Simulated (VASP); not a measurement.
Level of theory: PBE GGA, VASP's PBE PAW potentials (set 64) (plane waves; VASP 6.6.1).

VASP ran on this input.

**POSCAR**
```
FeO
1
    4.3300000000     2.1650000000     2.1650000000
    2.1650000000     4.3300000000     2.1650000000
    2.1650000000     2.1650000000     4.3300000000
Fe O
2 2
Direct
  0.0000000000   0.0000000000   0.0000000000
  0.5000000000   0.5000000000   0.5000000000
  0.2500000000   0.2500000000   0.2500000000
  0.7500000000   0.7500000000   0.7500000000
```

### INCAR
```
SYSTEM  =  FeO
PREC  =  Accurate; ENCUT  =  520; LREAL  =  .FALSE.
LASPH  =  .TRUE.
EDIFF  =  1E-6; NELM  =  100; ALGO  =  Normal
LMAXMIX  =  4
ISMEAR  =  0; SIGMA  =  0.05
GGA  =  PE
MAGMOM  =  2*4.0 2*0.0
ISPIN  =  2
ISIF  =  2
LWAVE  =  .FALSE.; LCHARG  =  .FALSE.; LORBIT  =  10
```

**KPOINTS**
```
Automatic mesh
0
Gamma
8 8 8
0 0 0
```

POTCAR, in this order: Fe O (PBE.64 set). Program: vasp_std.

The run wrote:

OSZICAR:
```
       N       E                     dE             d eps       ncg     rms          rms(c)
DAV:   1     0.242272473471E+03    0.24227E+03   -0.13912E+04  5848   0.156E+03
DAV:   2    -0.555737785931E+01   -0.24783E+03   -0.22758E+03  5854   0.344E+02
DAV:   3    -0.346261142991E+02   -0.29069E+02   -0.27652E+02  7050   0.134E+02
DAV:   4    -0.355028787783E+02   -0.87676E+00   -0.87326E+00  6202   0.257E+01
DAV:   5    -0.355202042721E+02   -0.17325E-01   -0.17316E-01  6872   0.328E+00    0.222E+01
DAV:   6    -0.312026797827E+02    0.43175E+01   -0.41202E+01  8154   0.913E+01    0.265E+01
DAV:   7    -0.298358967210E+02    0.13668E+01   -0.61252E+00  7876   0.534E+01    0.129E+01
DAV:   8    -0.298965364991E+02   -0.60640E-01   -0.95752E-01  6234   0.744E+00    0.801E+00
DAV:   9    -0.298577265397E+02    0.38810E-01   -0.16596E-01  9382   0.755E+00    0.200E+00
DAV:  10    -0.298574132237E+02    0.31332E-03   -0.87818E-02  7648   0.570E+00    0.376E-01
DAV:  11    -0.298579060320E+02   -0.49281E-03   -0.14987E-02  8292   0.120E+00    0.100E-01
DAV:  12    -0.298579895330E+02   -0.83501E-04   -0.41246E-04  6020   0.193E-01    0.528E-02
DAV:  13    -0.298580009202E+02   -0.11387E-04   -0.68079E-05  7970   0.668E-02    0.272E-02
DAV:  14    -0.298580082714E+02   -0.73511E-05   -0.16687E-05  6758   0.504E-02    0.149E-02
DAV:  15    -0.298580088137E+02   -0.54230E-06   -0.96547E-07  3628   0.205E-02
   1 F= -.29858009E+02 E0= -.29856181E+02  d E =-.365662E-02  mag=     8.0013
```

**OUTCAR**
```
------------------------ aborting loop because EDIFF is reached ----------------------------------------
  FORCE on cell =-STRESS in cart. coord.  units (eV):
  Direction    XX          YY          ZZ          XY          YZ          ZX
  --------------------------------------------------------------------------------------
  Total       -0.6680657     -0.6680657     -0.6680657      0.0259925      0.0259925      0.0259925
  in kB      -26.3691468    -26.3691468    -26.3691468      1.0259477      1.0259477      1.0259477
  external PRESSURE =     -26.3691468 kB  Pullay stress =       0.0000000 kB
  volume of cell :       40.59
      direct lattice vectors                 reciprocal lattice vectors
     4.330000000  2.165000000  2.165000000     0.346420323 -0.115473441 -0.115473441
     2.165000000  4.330000000  2.165000000    -0.115473441  0.346420323 -0.115473441
     2.165000000  2.165000000  4.330000000    -0.115473441 -0.115473441  0.346420323
 POSITION                                       TOTAL-FORCE (eV/Angst)
 -----------------------------------------------------------------------------------
      0.00000      0.00000      0.00000        -0.000000     -0.000000      0.000000
      4.33000      4.33000      4.33000         0.000000      0.000000     -0.000000
      2.16500      2.16500      2.16500        -0.000000     -0.000000     -0.000000
      6.49500      6.49500      6.49500        -0.000000      0.000000      0.000000
 -----------------------------------------------------------------------------------
    total drift:                                0.000000     -0.000000     -0.000000
  FREE ENERGIE OF THE ION-ELECTRON SYSTEM (eV)
  ---------------------------------------------------
  free  energy   TOTEN  =       -29.8580088137 eV

  energy  without entropy=      -29.8543521892  energy(sigma->0) =      -29.85618050

 total charge

# of ion       s       p       d       tot
------------------------------------------
    1        0.284   0.349   6.076   6.710
    2        0.284   0.349   6.076   6.710
    3        1.556   3.431   0.000   4.987
    4        1.556   3.431   0.000   4.987
--------------------------------------------------
tot          3.680   7.560  12.153  23.393

 magnetization (x)

# of ion       s       p       d       tot
------------------------------------------
    1        0.027   0.021   3.573   3.621
    2        0.027   0.021   3.573   3.621
    3        0.030   0.269   0.000   0.299
    4        0.030   0.269   0.000   0.299
--------------------------------------------------
tot          0.113   0.581   7.146   7.840
```
(Selected blocks of OUTCAR.)

The moments were started parallel, and other spin orders were not tried in this run.

The compound is rock salt FeO in the four-atom cell that AFM-II order needs, but the state here is ferromagnetic, not the antiferromagnetic ground state of real FeO. The cell was not relaxed at this level. The k-mesh is coarse (spacing up to 0.30 per Å, 2π included), so the numbers may not be converged in it. The run is one of a series of settings (MAGMOM = 4.0 4.0 0.0 0.0 against the base run), some of them coarse on purpose.
